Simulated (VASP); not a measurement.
Method: HSE06 screened hybrid, VASP's PBE PAW potentials (set 64) (plane waves; VASP).

VASP ran on this input.

**KPOINTS**
```
Automatic mesh
0
Gamma
1 1 1
0 0 0
```

### POSCAR
```
ZnSi63
1
   10.9370747000     0.0000000000     0.0000000000
    0.0000000000    10.9370747000     0.0000000000
    0.0000000000     0.0000000000    10.9370747000
Si Zn
63 1
Direct
  0.4998005481   0.9998742381   0.0001440346
  0.6249256348   0.1248479098   0.1250418475
  0.7498549716   0.2499369347   0.0000485394
  0.8756551033   0.3752487146   0.1247052634
  0.7497474871   0.9997786670   0.2503259704
  0.8754055036   0.1248969055   0.3752076454
  0.9999473911   0.9997419575   0.9999060928
  0.1251731997   0.1252094276   0.1251987863
  0.2502664902   0.2501109326   0.0003000777
  0.3755572159   0.3753004029   0.1259383134
  0.4999660666   0.4998865116   0.0001020628
  0.6249294182   0.6246267050   0.1256632865
  0.7497031435   0.7496748439   0.0000689220
  0.8748906196   0.8750370495   0.1252293277
  0.2504320209   0.0004583848   0.2504647133
  0.3756905366   0.1264039191   0.3755967090
  0.5016930253   0.2504869568   0.2503762680
  0.6266628002   0.3756681286   0.3743033264
  0.7505665152   0.4983851852   0.2494448240
  0.8744551995   0.6246880776   0.3752375920
  0.4999719042   0.9999811208   0.4999777979
  0.6245002457   0.1261052579   0.6245449488
  0.7499396479   0.2500984896   0.4984419064
  0.8746006689   0.3750967713   0.6246800975
  0.7495133146   0.0002108003   0.7495147087
  0.8749458448   0.1251537966   0.8749324329
  0.9997890083   0.4996210272   0.0002709096
  0.1247072959   0.6251168255   0.1249256684
  0.2501092663   0.7498544137   0.0000507591
  0.3751230665   0.8757456614   0.1249321410
  0.0002662259   0.2501720586   0.2502305460
  0.1258856326   0.3754377314   0.3754827525
  0.2502577244   0.5011444095   0.2501326279
  0.3742315546   0.6268608746   0.3741316375
  0.4989639718   0.7499661971   0.2497941024
  0.6247622497   0.8744383194   0.3754281831
  0.9997249130   0.9996697940   0.4997902225
  0.1247467269   0.1247382183   0.6249834683
  0.2502417472   0.2503591793   0.5015230125
  0.3735339360   0.3752414666   0.6277303293
  0.6263282172   0.6263890144   0.6273344050
  0.7495465984   0.7492734740   0.5010654000
  0.8751382056   0.8754148632   0.6251196431
  0.2502293710   0.9998504218   0.7497574194
  0.3751530133   0.1247379234   0.8756275256
  0.4984434852   0.2499088818   0.7502524208
  0.6247296449   0.3750306062   0.8747849561
  0.7501202567   0.5004771160   0.7502341868
  0.8756260325   0.6252605476   0.8756137304
  0.9998491646   0.7497788377   0.2503257148
  0.1248205705   0.8757399398   0.3752173574
  0.9999764683   0.4999595941   0.4999517734
  0.1255277880   0.6247647931   0.6248194171
  0.2498925482   0.7498931408   0.4988243785
  0.3752015896   0.8745958857   0.6247412372
  0.9999599593   0.2500291768   0.7498387337
  0.1241834503   0.3751903774   0.8762023510
  0.2488865310   0.4985276281   0.7510626890
  0.3749763094   0.6247968572   0.8748438177
  0.5006572578   0.7498867123   0.7502058366
  0.6251109489   0.8757847314   0.8755822935
  0.0000385240   0.7497422590   0.7496136179
  0.1251613599   0.8750646497   0.8749051690
  0.4991448690   0.4986923030   0.4999800712
```

**INCAR**
```
SYSTEM = ZnSi63
PREC = Normal; ENCUT = 400; LREAL = Auto
LASPH = T; ISYM = 0
EDIFF = 1E-5; NELM = 50; NELMIN = 4
ALGO = Normal; LMAXMIX = 4
ISMEAR = 0; SIGMA = 0.05
GGA = PE; LHFCALC = T; AEXX = 0.25
HFSCREEN = 0.2; PRECFOCK = Fast
ISIF = 0
LWAVE = F; LCHARG = F
```

POTCAR, in this order: Si Zn (PBE.64 set). Program: vasp_gam. Read from the step before: WAVECAR.

The run wrote:

**OUTCAR**
```
 ion  position               nearest neighbor table
   1  0.500  1.000  0.000-  30 2.36  61 2.36  45 2.36   2 2.37
   2  0.625  0.125  0.125-  17 2.36   1 2.37   3 2.37   5 2.37
   3  0.750  0.250  0.000-  26 2.37   2 2.37  47 2.37   4 2.37
   4  0.876  0.375  0.125-  27 2.35  19 2.36  31 2.37   3 2.37
   5  0.750  1.000  0.250-  14 2.37   2 2.37  36 2.37   6 2.37
   6  0.875  0.125  0.375-  23 2.36  37 2.36  31 2.37   5 2.37
   7  1.000  1.000  1.000-  63 2.37  14 2.37  26 2.37   8 2.37
   8  0.125  0.125  0.125-   9 2.37  31 2.37  15 2.37   7 2.37
   9  0.250  0.250  0.000-   8 2.37  45 2.37  57 2.37  10 2.38
  10  0.376  0.375  0.126-  11 2.37  33 2.37  17 2.37   9 2.38
  11  0.500  0.500  0.000-  10 2.37  47 2.37  59 2.37  12 2.37
  12  0.625  0.625  0.126-  11 2.37  13 2.37  35 2.37  19 2.37
  13  0.750  0.750  0.000-  49 2.37  61 2.37  12 2.37  14 2.37
  14  0.875  0.875  0.125-   5 2.37   7 2.37  50 2.37  13 2.37
  15  0.250  0.000  0.250-  30 2.37  51 2.37   8 2.37  16 2.38
  16  0.376  0.126  0.376-  21 2.37  17 2.37  39 2.37  15 2.38
  17  0.502  0.250  0.250-  18 2.36   2 2.36  16 2.37  10 2.37
  18  0.627  0.376  0.374-  19 2.35  23 2.36  17 2.36  64 2.38
  19  0.751  0.498  0.249-  18 2.35   4 2.36  12 2.37  20 2.37
  20  0.874  0.625  0.375-  52 2.37  42 2.37  50 2.37  19 2.37
  21  0.500  1.000  0.500-  36 2.37  55 2.37  16 2.37  22 2.37
  22  0.625  0.126  0.625-  21 2.37  23 2.37  46 2.37  25 2.37
  23  0.750  0.250  0.498-  18 2.36   6 2.36  22 2.37  24 2.37
  24  0.875  0.375  0.625-  52 2.37  48 2.37  56 2.37  23 2.37
  25  0.750  0.000  0.750-  43 2.37  61 2.37  26 2.37  22 2.37
  26  0.875  0.125  0.875-  56 2.37   3 2.37   7 2.37  25 2.37
  27  1.000  0.500  0.000-  57 2.35   4 2.35  49 2.36  28 2.37
  28  0.125  0.625  0.125-  33 2.37  50 2.37  29 2.37  27 2.37
  29  0.250  0.750  0.000-  28 2.37  59 2.37  63 2.37  30 2.37
  30  0.375  0.876  0.125-   1 2.36  35 2.36  15 2.37  29 2.37
  31  0.000  0.250  0.250-   8 2.37   6 2.37   4 2.37  32 2.38
  32  0.126  0.375  0.375-  52 2.37  33 2.37  39 2.37  31 2.38
  33  0.250  0.501  0.250-  34 2.36  28 2.37  10 2.37  32 2.37
  34  0.374  0.627  0.374-  54 2.35  35 2.35  33 2.36  64 2.39
  35  0.499  0.750  0.250-  34 2.35  30 2.36  12 2.37  36 2.37
  36  0.625  0.874  0.375-  21 2.37   5 2.37  42 2.37  35 2.37
  37  1.000  1.000  0.500-  51 2.36   6 2.36  43 2.36  38 2.37
  38  0.125  0.125  0.625-  39 2.37  56 2.37  44 2.37  37 2.37
  39  0.250  0.250  0.502-  40 2.36  38 2.37  16 2.37  32 2.37
  40  0.374  0.375  0.628-  58 2.34  46 2.35  39 2.36  64 2.38
  41  0.626  0.626  0.627-  60 2.35  42 2.35  48 2.35  64 2.41
  42  0.750  0.749  0.501-  41 2.35  20 2.37  36 2.37  43 2.37
  43  0.875  0.875  0.625-  37 2.36  25 2.37  62 2.37  42 2.37
  44  0.250  1.000  0.750-  63 2.37  38 2.37  55 2.37  45 2.37
  45  0.375  0.125  0.876-  46 2.36   1 2.36   9 2.37  44 2.37
  46  0.498  0.250  0.750-  40 2.35  45 2.36  22 2.37  47 2.37
  47  0.625  0.375  0.875-  11 2.37  48 2.37   3 2.37  46 2.37
  48  0.750  0.500  0.750-  41 2.35  47 2.37  24 2.37  49 2.37
  49  0.876  0.625  0.876-  27 2.36  13 2.37  62 2.37  48 2.37
  50  1.000  0.750  0.250-  28 2.37  14 2.37  20 2.37  51 2.37
  51  0.125  0.876  0.375-  37 2.36  54 2.37  15 2.37  50 2.37
  52  1.000  0.500  0.500-  32 2.37  20 2.37  24 2.37  53 2.37
  53  0.126  0.625  0.625-  52 2.37  62 2.37  54 2.37  58 2.37
  54  0.250  0.750  0.499-  34 2.35  51 2.37  53 2.37  55 2.37
  55  0.375  0.875  0.625-  21 2.37  44 2.37  60 2.37  54 2.37
  56  1.000  0.250  0.750-  38 2.37  26 2.37  24 2.37  57 2.37
  57  0.124  0.375  0.876-  27 2.35  58 2.36   9 2.37  56 2.37
  58  0.249  0.499  0.751-  40 2.34  57 2.36  53 2.37  59 2.38
  59  0.375  0.625  0.875-  29 2.37  11 2.37  60 2.37  58 2.38
  60  0.501  0.750  0.750-  41 2.35  59 2.37  55 2.37  61 2.37
  61  0.625  0.876  0.876-   1 2.36  25 2.37  13 2.37  60 2.37
  62  0.000  0.750  0.750-  49 2.37  43 2.37  53 2.37  63 2.37
  63  0.125  0.875  0.875-   7 2.37  44 2.37  29 2.37  62 2.37
  64  0.499  0.499  0.500-  18 2.38  40 2.38  34 2.39  41 2.41
 Subroutine IBZKPT returns following result:
 Found      1 irreducible k-points:

 Following reciprocal coordinates:
            Coordinates               Weight
  0.000000  0.000000  0.000000      1.000000
 Subroutine IBZKPT_HF returns following result:
   k-points           NKPTS =      1   k-points in BZ     NKDIM =      1   number of bands    NBANDS=    165
   number of dos      NEDOS =    301   number of ions     NIONS =     64
   total plane-waves  NPLWV = 157464
...
```

**OSZICAR**
```
       N       E                     dE             d eps       ncg     rms          rms(c)
DAV:   1    -0.389622748547E+03   -0.38962E+03   -0.12723E+01   362   0.131E+01    0.189E+01
DAV:   2    -0.389754140996E+03   -0.13139E+00   -0.95534E-01   436   0.422E+00    0.128E+01
DAV:   3    -0.389731343542E+03    0.22797E-01   -0.15810E-01   375   0.125E+00    0.768E+00
DAV:   4    -0.389721183566E+03    0.10160E-01   -0.71026E-02   367   0.657E-01    0.439E+00
DAV:   5    -0.389721400880E+03   -0.21731E-03   -0.15142E-02   375   0.294E-01    0.254E+00
DAV:   6    -0.389720898520E+03    0.50236E-03   -0.67836E-03   383   0.141E-01    0.146E+00
DAV:   7    -0.389720951819E+03   -0.53300E-04   -0.73327E-03   359   0.130E-01    0.832E-01
DAV:   8    -0.389721824151E+03   -0.87233E-03   -0.85514E-03   372   0.898E-02    0.482E-01
DAV:   9    -0.389724229139E+03   -0.24050E-02   -0.16554E-02   367   0.786E-02    0.334E-01
DAV:  10    -0.389729919765E+03   -0.56906E-02   -0.36820E-02   383   0.104E-01    0.356E-01
DAV:  11    -0.389739528346E+03   -0.96086E-02   -0.63170E-02   375   0.167E-01    0.465E-01
DAV:  12    -0.389747886641E+03   -0.83583E-02   -0.70554E-02   380   0.252E-01    0.535E-01
DAV:  13    -0.389749109888E+03   -0.12232E-02   -0.52399E-02   359   0.304E-01    0.492E-01
DAV:  14    -0.389746667836E+03    0.24421E-02   -0.31859E-02   367   0.287E-01    0.368E-01
DAV:  15    -0.389745766349E+03    0.90149E-03   -0.19203E-02   367   0.212E-01    0.255E-01
DAV:  16    -0.389746253332E+03   -0.48698E-03   -0.12116E-02   359   0.143E-01    0.200E-01
DAV:  17    -0.389746525356E+03   -0.27202E-03   -0.83919E-03   372   0.125E-01    0.165E-01
DAV:  18    -0.389746418393E+03    0.10696E-03   -0.56570E-03   359   0.116E-01    0.127E-01
DAV:  19    -0.389746381971E+03    0.36422E-04   -0.35155E-03   364   0.959E-02    0.917E-02
DAV:  20    -0.389746441176E+03   -0.59205E-04   -0.19770E-03   351   0.641E-02    0.734E-02
DAV:  21    -0.389746458900E+03   -0.17724E-04   -0.10834E-03   351   0.498E-02    0.610E-02
DAV:  22    -0.389746436298E+03    0.22602E-04   -0.67647E-04   359   0.432E-02    0.459E-02
DAV:  23    -0.389746429189E+03    0.71097E-05   -0.42597E-04   359   0.325E-02    0.323E-02
DAV:  24    -0.389746443464E+03   -0.14276E-04   -0.27361E-04   356   0.242E-02    0.256E-02
DAV:  25    -0.389746452828E+03   -0.93637E-05   -0.16627E-04   319   0.176E-02    0.228E-02
DAV:  26    -0.389746449295E+03    0.35331E-05   -0.91345E-05   311   0.160E-02
   1 F= -.38974645E+03 E0= -.38974613E+03  d E =-.634242E-03
```

### OUTCAR
```
------------------------ aborting loop because EDIFF is reached ----------------------------------------
  volume of cell :     1308.29
      direct lattice vectors                 reciprocal lattice vectors
    10.937074700  0.000000000  0.000000000     0.091432127  0.000000000  0.000000000
     0.000000000 10.937074700  0.000000000     0.000000000  0.091432127  0.000000000
     0.000000000  0.000000000 10.937074700     0.000000000  0.000000000  0.091432127
 POSITION                                       TOTAL-FORCE (eV/Angst)
 -----------------------------------------------------------------------------------
      5.46636     10.93570      0.00158        -0.000453     -0.055721     -0.035025
      6.83486      1.36547      1.36759        -0.119027      0.036549      0.016110
      8.20122      2.73358      0.00053         0.032226     -0.043909     -0.034326
      9.57711      4.10412      1.36391        -0.004356      0.008172      0.045991
      8.20004     10.93465      2.73783         0.033154     -0.043502     -0.037849
      9.57438      1.36601      4.10367        -0.003777      0.060786      0.018582
     10.93650     10.93425     10.93605         0.002419     -0.033883     -0.021797
      1.36903      1.36942      1.36931        -0.002980      0.043376      0.039476
      2.73718      2.73548      0.00328        -0.027477     -0.042478     -0.017175
      4.10750      4.10469      1.37740        -0.030090      0.053096      0.022542
      5.46817      5.46730      0.00112         0.003200     -0.011334     -0.021009
      6.83490      6.83159      1.37439         0.038899      0.004205      0.012973
      8.19956      8.19925      0.00075        -0.004245     -0.031527     -0.024437
      9.56874      9.57035      1.36964         0.013240      0.030877      0.026811
      2.73899      0.00501      2.73935        -0.021325     -0.038437     -0.029976
      4.10896      1.38249      4.10793        -0.031373      0.035134      0.037067
      5.48705      2.73959      2.73838         0.241114     -0.141853     -0.121902
      6.85386      4.10871      4.09378        -0.272017     -0.118760     -0.098264
      8.20900      5.45088      2.72820        -0.024417      0.037529     -0.034435
      9.56398      6.83226      4.10400        -0.005785     -0.008433      0.017733
      5.46823     10.93687      5.46829         0.001718     -0.027599     -0.005905
      6.83021      1.37922      6.83069         0.036583      0.037154      0.003580
      8.20215      2.73535      5.45150        -0.008265     -0.070206      0.017382
      9.56557      4.10246      6.83217        -0.015617      0.041742     -0.006026
      8.19748      0.00231      8.19750         0.002126     -0.032336     -0.015823
      9.56935      1.36882      9.56920         0.001853      0.040057      0.020004
     10.93477      5.46439      0.00296         0.004414     -0.138120     -0.042814
      1.36393      6.83695      1.36632         0.001086      0.184054      0.049063
      2.73546      8.20121      0.00056         0.002012     -0.027675     -0.016982
      4.10275      9.57810      1.36639         0.078041      0.061875      0.006963
      0.00291      2.73615      2.73679         0.005885     -0.036273     -0.019585
      1.37682      4.10619      4.10668         0.012718      0.046989      0.034763
      2.73709      5.48105      2.73572         0.060909     -0.275247      0.010162
      4.09300      6.85602      4.09191         0.258199      0.475948     -0.129395
      5.45721      8.20244      2.73202        -0.220516      0.005509     -0.077685
      6.83307      9.56380      4.10609         0.019991      0.055404      0.029301
     10.93407     10.93346      5.46624         0.006993     -0.054547     -0.095004
      1.36436      1.36427      6.83549         0.003107      0.073830      0.116243
      2.73691      2.73820      5.48519         0.041331     -0.030040     -0.177175
      4.08537      4.10404      6.86553         0.271512     -0.134998      0.334199
      6.85020      6.85086      6.86120        -0.238224      0.505571      0.374604
      8.19785      8.19486      5.48019        -0.072816     -0.089476     -0.203948
      9.57145      9.57448      6.83698         0.009606      0.040524      0.153400
      2.73678     10.93544      8.20015        -0.010329     -0.038842     -0.007912
      4.10308      1.36427      9.57680         0.090349      0.023176      0.054927
      5.45151      2.73327      8.20557        -0.219506     -0.113848      0.033792
      6.83271      4.10174      9.56759         0.023183      0.046025      0.034069
      8.20412      5.47376      8.20537        -0.093091     -0.281663     -0.101519
      9.57679      6.83852      9.57665        -0.001942      0.197693      0.013225
     10.93543      8.20039      2.73783         0.010763     -0.038825      0.001185
      1.36517      9.57803      4.10378        -0.018932      0.037988     -0.018513
     10.93682      5.46810      5.46801         0.001542     -0.010169     -0.000176
      1.37291      6.83310      6.83370         0.006079     -0.002402      0.014536
      2.73309      8.20164      5.45568         0.045562     -0.064545      0.039612
      4.10361      9.56552      6.83284        -0.039498      0.057541      0.001676
     10.93664      2.73459      8.20104        -0.006380     -0.014508     -0.023636
      1.35820      4.10349      9.58309        -0.003656     -0.005503      0.010997
      2.72209      5.45243      8.21443         0.058358      0.051377     -0.057253
      4.10114      6.83345      9.56823        -0.045316      0.000466      0.044600
      5.47573      8.20157      8.20506         0.196909     -0.016847     -0.005100
      6.83689      9.57852      9.57631        -0.066288      0.063624      0.054513
      0.00042      8.19999      8.19858         0.000891     -0.063129     -0.044303
      1.36890      9.57065      9.56890        -0.018276      0.033287      0.031463
      5.45918      5.45423      5.46832         0.010001     -0.252925     -0.196597
 -----------------------------------------------------------------------------------
    total drift:                                0.031851      0.018323      0.019496
  FREE ENERGIE OF THE ION-ELECTRON SYSTEM (eV)
  ---------------------------------------------------
  free  energy   TOTEN  =      -389.7464492948 eV

  energy  without entropy=     -389.7458150528  energy(sigma->0) =     -389.74613217

  exchange ACFDT corr.  =         0.00000000  see jH, gK, PRB 81, 115126
```
(Selected blocks of OUTCAR.)

The supercell is sampled at Γ alone, which is coarse: total energies, pressure and levels can be off, energies of defects by several tenths of an eV.

The cell is a supercell with a defect, built from Si (diamond): Zn_Si. The cell's shape comes from a PBE relaxation. The run is not spin-polarised, so no state with unpaired spins was tried.
